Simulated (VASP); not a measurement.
Input:

```
AlB2
1.0
    1.49973    -2.64981     0.00000
    1.49973     2.64981     0.00000
    0.00000     0.00000     3.21640
Al B
1 2
Direct
  0.00000   0.00000   0.00000
  0.33333   0.66667   0.50000
  0.67887   0.34553   0.50000
```

Computed with PBE GGA, VASP's PBE PAW potentials (set 64) (plane waves; VASP). Numerical set-up: 520 eV cut-off, 11×11×9 Γ-centred mesh, first-order Methfessel-Paxton smearing of 0.10 eV, potentials Al B.

Problem. Give the force on each atom (eV/Å).

Solution. 
```
atom      Fx      Fy     Fz
----  ------  ------  -----
Al1    0.077   0.004  0.000
B2     0.629  -0.068  0.000
B3    -0.705   0.065  0.000
```

Problem. Give the stress tensor in GPa (positive for a compressed cell).

Solution. 
```
 -0.05   -0.72    0.00
 -0.72  -10.13    0.00
  0.00    0.00    9.44
```
The pressure is its mean diagonal, -0.25 GPa.

The compound is AlB2 in the AlB2 type structure. The cell was not relaxed at this level, atoms are displaced from their ideal sites. The electron count is odd and the run is not spin-polarised, which forces a metal.
